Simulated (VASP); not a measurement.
A run of VASP 6.6.1:

INCAR

```
SYSTEM = Ge6Mo
ALGO = Fast
EDIFF = 1E-6
ENCUT = 520
GGA = PE
ISIF = 2
ISMEAR = 0
LASPH = .TRUE.
LCHARG = .FALSE.
LREAL = .FALSE.
LWAVE = .FALSE.
NBANDS = 58
NELM = 100
PREC = Accurate
SIGMA = 0.1
```

KPOINTS

```
k-points
0
G
  8 8 8
  0 0 0
```

Contents of POSCAR:

```
Ge6Mo
1.0
   -3.5852729846      3.5852729846      3.5852729846
    3.5852729846     -3.5852729846      3.5852729846
    3.5852729846      3.5852729846     -3.5852729846
Ge Mo
6 1
Direct
    0.0000000000      0.3400034200      0.3400034200
    0.0000000000      0.6599965800      0.6599965800
    0.3400034200      0.0000000000      0.3400034200
    0.6599965800      0.0000000000      0.6599965800
    0.3400034200      0.3400034200      0.0000000000
    0.6599965800      0.6599965800      0.0000000000
    0.0000000000      0.0000000000      0.0000000000
```

Potentials or basis: VASP PAW PBE potentials, release 64 (Ge_d, Mo_sv).

Command:

```sh
$ cat potpaw_PBE.64/Ge_d/POTCAR potpaw_PBE.64/Mo_sv/POTCAR > POTCAR
$ mpirun -np 1 vasp_std > vasp.out
```

Hardware: 1 thread of Intel(R) Xeon(R) Platinum 8559C (Emerald Rapids), on a shared host.

Question: How long does it take, and how much memory?

Answer: Wall time 3.8 min on 1 thread of Intel(R) Xeon(R) Platinum 8559C (Emerald Rapids), on a shared host, peak memory 0.45 GiB. Counts: scf iterations 16, k points 29.
